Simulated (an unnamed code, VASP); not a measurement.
**Si (amorphous Si) in two plane-wave programs**

One calculation is typed for both programs; each brings its own data sets. How far apart do they land? Of the first pair: The structure shown is the start of the unnamed-code relaxation below; VASP solves that cell, so the two are compared at the walk's first step.

Program: the unnamed code. Level of theory: plane waves, with VASP 6.6.1 beside it; PBE. Results are calculated unless marked as measured.

**1. The structure**

The cell holds 100 atoms: 100 Si. Cell: a = 12.727 Å, b = 12.727 Å, c = 12.727 Å, α = 90.0°, β = 90.0°, γ = 90.0°. As first built, before any earlier steps moved the atoms or strained the cell (in the runner's words): 100 atoms (100 Si) placed at random at 2.26 g/cm^3, melted at 2500 K for 10 ps at fixed volume with the EDIP (Justo, Bazant, Kaxiras, Bulatov and Yip, Phys. Rev. B 58, 2539 (1998)). Quenched from 2500 K to 700 K at 500 K/ps and fixed volume, annealed at 700 K for 50 ps, held 5 ps.

**2. The unnamed code: relaxation, PBE**

The unnamed code runs on its PAW soft_1 files.

The two programs are compared at the cell with which this relaxation starts, whose forces are those of its first step.

File input.yaml:

```yaml
crystal:
  lattice:
    - [12.7275, 0.0, 0.0]
    - [0.0, 12.7275, 0.0]
    - [0.0, 0.0, 12.7275]
  atoms:
    - { symbol: Si, position: [0.63766, 0.36053, 0.6339] }
    - { symbol: Si, position: [0.68604, 0.11519, 0.72643] }
    - { symbol: Si, position: [0.17468, 0.63856, 0.27994] }
    - { symbol: Si, position: [0.15041, 0.36638, 0.40521] }
    - { symbol: Si, position: [0.76297, 0.65288, 0.94255] }
    - { symbol: Si, position: [0.07626, 0.33436, 0.71234] }
    - { symbol: Si, position: [0.59077, 0.24704, 0.21571] }
    - { symbol: Si, position: [0.0761, 0.84058, 0.10534] }
    - { symbol: Si, position: [0.02313, 0.5449, 0.03905] }
    - { symbol: Si, position: [0.55503, 0.99529, 0.53145] }
    - { symbol: Si, position: [0.42397, 0.60952, 0.35348] }
    - { symbol: Si, position: [0.81042, 0.38319, 0.85508] }
    - { symbol: Si, position: [0.07527, 0.45578, 0.54581] }
    - { symbol: Si, position: [0.69997, 0.54184, 0.6576] }
    - { symbol: Si, position: [0.50184, 0.5152, 0.12316] }
    - { symbol: Si, position: [0.75446, 0.16826, 0.40931] }
    - { symbol: Si, position: [0.28697, 0.18545, 0.9147] }
    - { symbol: Si, position: [0.90155, 0.47372, 0.46216] }
    - { symbol: Si, position: [0.83322, 0.55437, 0.09323] }
    - { symbol: Si, position: [0.6469, 0.32289, 0.45177] }
    - { symbol: Si, position: [0.15632, 0.88536, 0.41262] }
    - { symbol: Si, position: [0.05963, 0.73795, 0.74448] }
    - { symbol: Si, position: [0.68832, 0.72614, 0.2153] }
    - { symbol: Si, position: [0.17837, 0.68377, 0.61869] }
    - { symbol: Si, position: [0.87176, 0.54723, 0.63865] }
    - { symbol: Si, position: [0.08804, 0.02992, 0.79588] }
    - { symbol: Si, position: [0.96171, 0.46268, 0.77476] }
    - { symbol: Si, position: [0.7411, 0.47185, 0.36132] }
    - { symbol: Si, position: [0.60324, 0.57615, 0.27903] }
    - { symbol: Si, position: [0.82106, 0.37343, 0.03769] }
[... 64 atom lines left out ...]
    - { symbol: Si, position: [0.51016, 0.45675, 0.84522] }
    - { symbol: Si, position: [0.73104, 0.0484, 0.55637] }
    - { symbol: Si, position: [0.79061, 0.09158, 0.88338] }
    - { symbol: Si, position: [0.6562, 0.84975, 0.88782] }
    - { symbol: Si, position: [0.48332, 0.9674, 0.35146] }
    - { symbol: Si, position: [0.10296, 0.08203, 0.10703] }
kpoints:
  mp_grid: { grid: [1, 1, 1] }
hamiltonian:
  xc: pbe
  pseudopotentials: { kind: paw, paw: { folder: soft_1 } }
scf:
  occupations: { method: gaussian, width: 0.05 }
output:
  forces: true
relax:
  f_tol: 0.05
  max_steps: 150
  cell: {}
```

On the command line:

```
$ dft run input.yaml --threads 4 --pin off --max-ram 8192MiB --backend cpu --events-out ev --progress --plain --runs-dir out
```

Numbers of over 12 decimals in the logs are rounded to 6 here.

What it wrote:

```text
Engine: dft, x86_64-unknown-linux-gnu
Pseudopotentials: kind: paw
Pseudopotential: Si, paw, valence charge 4, recommended cutoff 420 eV (normal), soft_1/Si.paw
Functional definition: PBE
  parameter kappa = 0.804
  parameter beta = 0.066725
  exchange = pbe_x(kappa = kappa, mu = beta*pi^2/3)
  correlation = pbe_c(beta = beta)
Crystal: 100 atoms, lattice volume = 2061.718 Å³
Basis set: ecut = 420 eV, 40339 PW (Γ), exchange–correlation on 180×180×180 points (8 copies of the dense FFT grid, shifted against one another)
Bands: 300, of which v1, the nominal top of the filled ones, is band 200 counted from 1 (199 counted from 0)
Symmetry: 1 space group operations
Space group: P1 (ITA 1), of the structure as read, at distance tolerance 1.3e-4 Å
k-points: 1
Non-local potential: Si, projectors of the file, l = 0: 2, l = 1: 2, l = 2: 1
PAW form: soft (Blöchl's): semilocal exchange-correlation on the pseudo side does not see the compensation charge
PAW one-centre angular grid: Si, 110 points (default); XC on 64 Gauss nodes
Initial density: superposition of atomic densities (chi_scale 0.1, normalization cell)
Initial wavefunctions: pseudopotential atomic-orbital guess
Functional: x = pbe(κ = 0.804, μ = 0.219515), c = pbe(β = 0.066725)
SCF iter   1: F=—  HF=-63550.996393 eV  |F-HF|=—  |Δ(HF+E_count)|=         —  Δρ=3.88e-2  dr2=3.93e1  ethr=3.10e-3  ⟨swp⟩=6.0  Hψ=1466  notcnv=0  defer=55
preconditioner: auto → Resta (q_TF=auto, 2.076 Å⁻¹)  ε∞=5.7  [insulator: Δε(μ)=0.131 eV  Ē_g=7.541 eV  σ=0.050 eV  W_gap=0.94  n_scr=304 (ndim 8)  ℏωp=16.4 eV  f_vac=0.001  D(μ)=8.09/eV (n_scr^D=18)  ε∞_Penn≈5.7]
SCF iter   2: F=—  HF=-63544.666992 eV  |F-HF|=—  |Δ(HF+E_count)|=    6.33e0  Δρ=2.22e-2  dr2=1.20e1  ethr=3.10e-3  ⟨swp⟩=1.0  Hψ=345  notcnv=0  defer=64
SCF iter   3: F=—  HF=-63541.930649 eV  |F-HF|=—  |Δ(HF+E_count)|=    2.74e0  Δρ=2.66e-3  dr2=3.55e-1  ethr=2.99e-3  ⟨swp⟩=3.0  Hψ=423  notcnv=0  defer=73
SCF iter   4: F=—  HF=-63541.969300 eV  |F-HF|=—  |Δ(HF+E_count)|=   3.87e-2  Δρ=1.04e-3  dr2=7.24e-2  ethr=8.87e-5  ⟨swp⟩=3.0  Hψ=361  notcnv=0  defer=89
SCF iter   5: F=—  HF=-63541.997019 eV  |F-HF|=—  |Δ(HF+E_count)|=   2.77e-2  Δρ=3.50e-4  dr2=1.04e-2  ethr=1.81e-5  ⟨swp⟩=3.0  Hψ=466  notcnv=0  defer=89
SCF iter   6: F=—  HF=-63542.004185 eV  |F-HF|=—  |Δ(HF+E_count)|=   7.17e-3  Δρ=1.20e-4  dr2=9.80e-4  ethr=2.59e-6  ⟨swp⟩=2.0  Hψ=339  notcnv=0  defer=89
SCF iter   7: F=—  HF=-63542.005539 eV  |F-HF|=—  |Δ(HF+E_count)|=   1.35e-3  Δρ=3.98e-5  dr2=1.07e-4  ethr=2.45e-7  ⟨swp⟩=2.0  Hψ=406  notcnv=0  defer=89
SCF iter   8: F=—  HF=-63542.005654 eV  |F-HF|=—  |Δ(HF+E_count)|=   1.15e-4  Δρ=1.53e-5  dr2=2.03e-5  ethr=2.67e-8  ⟨swp⟩=2.0  Hψ=409  notcnv=0  defer=89
SCF iter   9: F=—  HF=-63542.005671 eV  |F-HF|=—  |Δ(HF+E_count)|=   1.71e-5  Δρ=5.69e-6  dr2=2.24e-6  ethr=5.07e-9  ⟨swp⟩=2.0  Hψ=501  notcnv=0  defer=89
SCF iter  10: F=—  HF=-63542.005673 eV  |F-HF|=—  |Δ(HF+E_count)|=   2.15e-6  Δρ=2.00e-6  dr2=3.22e-7  ethr=5.59e-10  ⟨swp⟩=2.0  Hψ=406  notcnv=0  defer=89
SCF iter  11: F=-63542.005673 eV  HF=-63542.005673 eV  |F-HF|=1.41e-8  |Δ(HF+E_count)|=   2.96e-7  Δρ=7.57e-7  dr2=4.50e-8  ethr=2.50e-11  ⟨swp⟩=5.0  Hψ=896  notcnv=0
SCF 1 converged in 11 iterations: F = -63542.005673 eV  dr2 = 4.50e-8
  greatest PAW one-centre occupation: 0.670 electrons in one spin orbital (limit 2), on the Si atom at site 55 (counted from 0), in its partial waves of l = 0
relax step   1: F+E_penalty+E_count = -63542.00567332 eV  Δ(F+E_penalty+E_count) = +0.000e0 eV  max|allowed force component| = 2.588e0 eV/Å  Δτ_max = 0.0000 Å  P = -1.001 GPa  Ω = 2061.718 Å³  (11 SCF iters, dr2 threshold 1.00e-7 eV, accepted)
Crystal: 100 atoms, lattice volume = 2045.320 Å³
Basis set: ecut = 420 eV, 39933 PW (Γ), exchange–correlation on 180×180×180 points (8 copies of the dense FFT grid, shifted against one another)
Initial density: handed on by an earlier stage of this run
Initial wavefunctions: those handed on with the density
iter 1 solved again at ethr=3.47e-4 eV; its pass at ethr=3.10e-3 eV (dr2=1.39e0 eV) is discarded
SCF iter   1: F=—  HF=-63548.916323 eV  |F-HF|=—  |Δ(HF+E_count)|=         —  Δρ=6.61e-3  dr2=1.37e0  ethr=3.47e-4  ⟨swp⟩=9.0  Hψ=1580  notcnv=0
preconditioner: auto → Resta (q_TF=auto, 2.079 Å⁻¹)  ε∞=5.8  [insulator: Δε(μ)=0.150 eV  Ē_g=7.512 eV  σ=0.050 eV  W_gap=0.97  n_scr=304 (ndim 8)  ℏωp=16.4 eV  f_vac=0.007  D(μ)=4.77/eV (n_scr^D=6)  ε∞_Penn≈5.8]
SCF iter   2: F=—  HF=-63548.703774 eV  |F-HF|=—  |Δ(HF+E_count)|=   2.13e-1  Δρ=3.53e-3  dr2=2.87e-1  ethr=3.44e-4  ⟨swp⟩=1.0  Hψ=345  notcnv=0  defer=8
SCF iter   3: F=—  HF=-63548.657443 eV  |F-HF|=—  |Δ(HF+E_count)|=   4.63e-2  Δρ=4.94e-4  dr2=6.18e-3  ethr=7.18e-5  ⟨swp⟩=2.0  Hψ=313  notcnv=0  defer=31
[...]
-0.003173      -0.001867      -0.003466
  P = ⅓ Tr σ = 0.0018 GPa (0.018 kbar)
--- Relaxed structure (15 steps of the walk, 14 accepted, 1 SCFs on fresh bases) ---
  F+E_penalty+E_count = -63555.23844330 eV   max|allowed force component| = 4.543e-2 eV/Å   (the final SCF, on the basis selected at the relaxed cell)
  cell:  # Å, volume = 2082.0057 Å³
    - [12.800439, 0.128427, -0.015495]
    - [0.128427, 12.630189, -0.128716]
    - [-0.015495, -0.128716, 12.880605]
  atoms:
    - { symbol: Si, position: [0.649024, 0.368336, 0.617053] }
    - { symbol: Si, position: [0.690588, 0.108289, 0.749958] }
    - { symbol: Si, position: [0.155218, 0.647171, 0.298616] }
    - { symbol: Si, position: [0.174831, 0.349087, 0.398311] }
    - { symbol: Si, position: [0.767936, 0.655995, 0.944936] }
    - { symbol: Si, position: [0.058115, 0.317427, 0.711123] }
    - { symbol: Si, position: [0.577359, 0.241010, 0.198726] }
    - { symbol: Si, position: [0.081579, 0.866627, 0.115658] }
    - { symbol: Si, position: [0.038334, 0.566099, 0.034228] }
    - { symbol: Si, position: [0.598737, 0.963956, 0.502120] }
    - { symbol: Si, position: [0.431329, 0.605535, 0.339256] }
    - { symbol: Si, position: [0.798759, 0.394475, 0.860633] }
    - { symbol: Si, position: [0.111690, 0.414314, 0.561221] }
    - { symbol: Si, position: [0.699352, 0.540920, 0.660236] }
    - { symbol: Si, position: [0.484607, 0.522920, 0.134082] }
    - { symbol: Si, position: [0.765809, 0.177992, 0.420583] }
    - { symbol: Si, position: [0.282548, 0.204421, 0.886935] }
    - { symbol: Si, position: [0.942595, 0.463292, 0.503463] }
    - { symbol: Si, position: [0.857944, 0.551841, 0.068043] }
    - { symbol: Si, position: [0.645290, 0.328040, 0.437696] }
    - { symbol: Si, position: [0.155119, 0.908570, 0.431065] }
    - { symbol: Si, position: [0.066418, 0.737713, 0.742562] }
    - { symbol: Si, position: [0.676329, 0.750024, 0.215023] }
    - { symbol: Si, position: [0.182575, 0.688926, 0.600817] }
[...]
- { symbol: Si, position: [0.080084, 0.731959, 0.455672] }
    - { symbol: Si, position: [0.238260, 0.519121, 0.833216] }
    - { symbol: Si, position: [0.504491, 0.488392, 0.831396] }
    - { symbol: Si, position: [0.743969, 0.051046, 0.575543] }
    - { symbol: Si, position: [0.796929, 0.096481, 0.901349] }
    - { symbol: Si, position: [0.644392, 0.863984, 0.903660] }
    - { symbol: Si, position: [0.456508, 0.973365, 0.336057] }
    - { symbol: Si, position: [0.088461, 0.117368, 0.089201] }
```

Wall time 2.2 min (4 threads of Intel Xeon Platinum 8375C at 2.90GHz (Ice Lake), shared host); peak memory 2.1 GiB.

**3. VASP: single point, PBE, start cell, pair 1**

The same cell, functional, mesh and smearing now go to VASP, with its own data sets.

Lines of VASP's logs that name or quote its potential files are left out.

File INCAR:

```
SYSTEM = Si
PREC = Accurate
ENCUT = 400
EDIFF = 1E-06
NELM = 120
ISMEAR = 0
SIGMA = 0.05
LREAL = Auto
ALGO = Normal
GGA = PE
NBANDS = 272
LORBIT = 11
LWAVE = .FALSE.
LCHARG = .FALSE.
ISIF = 2
LASPH = .TRUE.
GGA_COMPAT = .FALSE.
EFERMI = MIDGAP
NCORE = 2
```

File POSCAR:

```
Si
1.0
   12.7275000000      0.0000000000      0.0000000000
    0.0000000000     12.7275000000      0.0000000000
    0.0000000000      0.0000000000     12.7275000000
Si
100
Direct
    0.6376586132      0.3605264192      0.6339029660
    0.6860420350      0.1151915144      0.7264270281
    0.1746768808      0.6385621685      0.2799371440
    0.1504065999      0.3663798861      0.4052091927
    0.7629699470      0.6528776272      0.9425495973
    0.0762600668      0.3343626007      0.7123394225
    0.5907680220      0.2470398743      0.2157061481
    0.0761029267      0.8405814182      0.1053388332
    0.0231310155      0.5448988411      0.0390493027
    0.5550265174      0.9952936555      0.5314476527
    0.4239717148      0.6095226871      0.3534786879
    0.8104183854      0.3831938715      0.8550775879
    0.0752700845      0.4557768611      0.5458102534
    0.6999725005      0.5418424671      0.6575996857
    0.5018424671      0.5151993714      0.1231585150
    0.7544608132      0.1682577097      0.4093105480
    0.2869691613      0.1854488313      0.9146965233
    0.9015517580      0.4737222550      0.4621567472
    0.8332194068      0.5543665292      0.0932311923
    0.6468984482      0.3228913769      0.4517697898
    0.1563229228      0.8853584757      0.4126183461
    0.0596267924      0.7379532508      0.7444824200
    0.6883205657      0.7261363190      0.2152975840
    0.1783696720      0.6837713612      0.6186918091
    0.8717580043      0.5472323709      0.6386485956
    0.0880377136      0.0299194657      0.7958829307
    0.9617128266      0.4626831664      0.7747633078
    0.7411039089      0.4718522884      0.3613199764
    0.6032370851      0.5761461402      0.2790335887
    0.8210567668      0.3734276174      0.0376900412
[... 64 atom lines left out ...]
    0.5101630328      0.4567511294      0.8452170497
    0.7310390886      0.0483991357      0.5563700648
    0.7906108819      0.0915812218      0.8833785111
    0.6562011393      0.8497505402      0.8878177175
    0.4833235121      0.9674012964      0.3514594382
    0.1029581615      0.0820271067      0.1070280888
```

File KPOINTS:

```
Automatic mesh
0
Gamma
1 1 1
0 0 0
```

PAW data sets: Si (PBE family, release 64).

On the command line:

```
$ mpirun -np 8 vasp_gam
```

What it wrote:

```text
[banner, memory and clock lines left out]
running    8 mpi-ranks, on    1 nodes
[...]
LDA part: xc-table for (Slater+PW92), standard interpolation
 POSCAR, INCAR and KPOINTS ok, starting setup
[...]
entering main loop
       N       E                     dE             d eps       ncg     rms          rms(c)
DAV:   1     0.168772186955E+04    0.16877E+04   -0.14814E+05   544   0.105E+03
DAV:   2    -0.295371322716E+03   -0.19831E+04   -0.18579E+04   688   0.194E+02
DAV:   3    -0.505168306259E+03   -0.20980E+03   -0.20094E+03   696   0.563E+01
DAV:   4    -0.512165580334E+03   -0.69973E+01   -0.69115E+01   656   0.122E+01
[...]
DAV:  17    -0.503253176337E+03   -0.45152E-05   -0.37122E-06   568   0.276E-03    0.226E-03
DAV:  18    -0.503253177719E+03   -0.13822E-05   -0.85967E-07   416   0.149E-03    0.941E-04
DAV:  19    -0.503253177994E+03   -0.27473E-06   -0.41131E-07   376   0.106E-03
   1 F= -.50325318E+03 E0= -.50323787E+03  d E =-.306203E-01
```

OUTCAR, selected parts (step 3):

```text
  FREE ENERGIE OF THE ION-ELECTRON SYSTEM (eV)
  ---------------------------------------------------
  free  energy   TOTEN  =      -503.2531779942 eV

  energy  without entropy=     -503.2225576709  energy(sigma->0) =     -503.23786783
```

The run ends at a pressure of -1.06 GPa, with forces up to 2.7 eV/Å.

**4. Side by side**

Known differences besides the potentials themselves: the cutoff is 420 eV in the unnamed code and 400 eV in VASP (PREC = Accurate, projectors in real space). Total energies have different zeros and are not compared.

Forces on 9 of the 100 atoms, those with the largest forces and the largest differences (eV/Å; atoms numbered as in POSCAR):

| atom | unnamed code x, y, z | VASP x, y, z |
| --- | --- | --- |
| Si8 | -0.336, 1.995, -0.081 | -0.336, 1.989, -0.079 |
| Si11 | 0.420, -0.655, -2.225 | 0.420, -0.655, -2.216 |
| Si14 | -2.588, -0.311, 0.738 | -2.580, -0.310, 0.735 |
| Si34 | -0.461, 0.647, 1.725 | -0.463, 0.649, 1.726 |
| Si35 | -0.176, -0.422, 1.226 | -0.173, -0.425, 1.217 |
| Si48 | -1.098, -1.465, -0.659 | -1.102, -1.466, -0.658 |
| Si75 | 1.055, -0.145, -1.843 | 1.056, -0.144, -1.840 |
| Si79 | -0.045, -0.337, 0.947 | -0.046, -0.333, 0.939 |
| Si95 | -0.506, 1.343, 1.630 | -0.504, 1.342, 1.627 |

The forces differ by 2.9 meV/Å r.m.s., which is 0.4 % of the r.m.s. force of 0.701 eV/Å (both taken over all components).

**5. The unnamed code: relaxation, PBE**

This run makes the geometry at which the two programs are then compared. The cell compared in this pair holds 2082.01 Å³, against 2061.72 Å³ for the pair before.

The structure compared here is the end of the unnamed-code relaxation.

This is the run of step 2 again, met here at its other cell.

**6. VASP: single point, PBE, relaxed cell, pair 2**

The same cell, functional, mesh and smearing now go to VASP, with its own data sets.

Edit INCAR of step 3 so:

```diff
@@ -2,3 +2,3 @@
 PREC = Accurate
-ENCUT = 400
+ENCUT = 500
 EDIFF = 1E-06
```

File POSCAR:

```
Si
1.0
   12.8004390000      0.1284270000     -0.0154950000
    0.1284270000     12.6301890000     -0.1287160000
   -0.0154950000     -0.1287160000     12.8806050000
Si
100
Direct
    0.6490200000      0.3683400000      0.6170500000
    0.6905900000      0.1082900000      0.7499600000
    0.1552200000      0.6471700000      0.2986200000
    0.1748300000      0.3490900000      0.3983100000
    0.7679400000      0.6560000000      0.9449400000
    0.0581200000      0.3174300000      0.7111200000
    0.5773600000      0.2410100000      0.1987300000
    0.0815800000      0.8666300000      0.1156600000
    0.0383300000      0.5661000000      0.0342300000
    0.5987400000      0.9639600000      0.5021200000
    0.4313300000      0.6055400000      0.3392600000
    0.7987600000      0.3944800000      0.8606300000
    0.1116900000      0.4143100000      0.5612200000
    0.6993500000      0.5409200000      0.6602400000
    0.4846100000      0.5229200000      0.1340800000
    0.7658100000      0.1779900000      0.4205800000
    0.2825500000      0.2044200000      0.8869300000
    0.9425900000      0.4632900000      0.5034600000
    0.8579400000      0.5518400000      0.0680400000
    0.6452900000      0.3280400000      0.4377000000
    0.1551200000      0.9085700000      0.4310600000
    0.0664200000      0.7377100000      0.7425600000
    0.6763300000      0.7500200000      0.2150200000
    0.1825800000      0.6889300000      0.6008200000
    0.8805800000      0.5508700000      0.6534900000
    0.0663700000      0.0123900000      0.7987700000
    0.9598800000      0.4577100000      0.7916100000
    0.7140100000      0.4683600000      0.3380500000
    0.5972400000      0.5950200000      0.2655300000
    0.7694400000      0.3849900000      0.0462300000
[... 64 atom lines left out ...]
    0.5044900000      0.4883900000      0.8314000000
    0.7439700000      0.0510500000      0.5755400000
    0.7969300000      0.0964800000      0.9013500000
    0.6443900000      0.8639800000      0.9036600000
    0.4565100000      0.9733700000      0.3360600000
    0.0884600000      0.1173700000      0.0892000000
```

KPOINTS is that of step 3.

On the command line:

```
$ mpirun -np 8 vasp_gam
```

What it wrote:

```text
[... set-up lines as in an earlier step ...]
 entering main loop
       N       E                     dE             d eps       ncg     rms          rms(c)
DAV:   1     0.191322652034E+04    0.19132E+04   -0.16884E+05   544   0.125E+03
DAV:   2    -0.284759821026E+03   -0.21980E+04   -0.20624E+04   688   0.211E+02
DAV:   3    -0.518734536333E+03   -0.23397E+03   -0.22576E+03   696   0.602E+01
DAV:   4    -0.526609074034E+03   -0.78745E+01   -0.77825E+01   672   0.130E+01
[...]
DAV:  16    -0.516524361719E+03   -0.94844E-05   -0.11196E-05   584   0.511E-03    0.518E-03
DAV:  17    -0.516524363605E+03   -0.18861E-05   -0.71803E-07   456   0.146E-03    0.182E-03
DAV:  18    -0.516524364249E+03   -0.64423E-06   -0.50901E-07   376   0.131E-03
   1 F= -.51652436E+03 E0= -.51652435E+03  d E =-.298617E-04
```

OUTCAR, selected parts (step 6):

```text
  FREE ENERGIE OF THE ION-ELECTRON SYSTEM (eV)
  ---------------------------------------------------
  free  energy   TOTEN  =      -516.5243642492 eV

  energy  without entropy=     -516.5243343875  energy(sigma->0) =     -516.52434932
```

The run ends at a pressure of -0.06 GPa, with forces up to 0.049 eV/Å.

**7. Comparison**

What differs besides the data sets and the points named for the pairs above, as far as they apply: the cutoff is 420 eV in the unnamed code and 500 eV in VASP (PREC = Accurate, projectors in real space). Total energies have different zeros and are not compared.

The two programs side by side:

```
              quantity  unnamed  VASP  difference
        pressure (GPa)    0.00  -0.06       +0.06
gap on the k mesh (eV)   0.275  0.276      -0.001
```

The largest component of a force difference here is 11 meV/Å. A gap on the mesh is an upper bound, since the band edges may lie between its points.

**8. Outcome**

```json
{
 "r.m.s. force difference (single point, PBE, start cell, pair 1)": "0.41 % of the r.m.s. force",
 "difference in gap on the k mesh (single point, PBE, relaxed cell, pair 2)": "-5.6e-4 eV"
}
```

What this shows: The r.m.s. force difference is 0.41 % of the r.m.s. force (single point, PBE, start cell, pair 1), within the 3 % picked in this series as the mark of a large difference. Such differences can come from data sets, numerical settings and the points named under the comparisons, not from the functional's error against experiment.

[Lines on the potential files, build, host, timing and source positions are cut from VASP's logs without a mark.]

[Logs are printed without paths, hosts, clocks, repeated set-up lines and the standing remarks that a program may print on its own settings, such as how far it seeks lower states.]

[Hosts, paths, dates, database ids (printed as entryN), source tags and the programs' standing remarks are cut or masked in the printed files.]

[VASP runs that did not converge can be left out without a line of their own.]
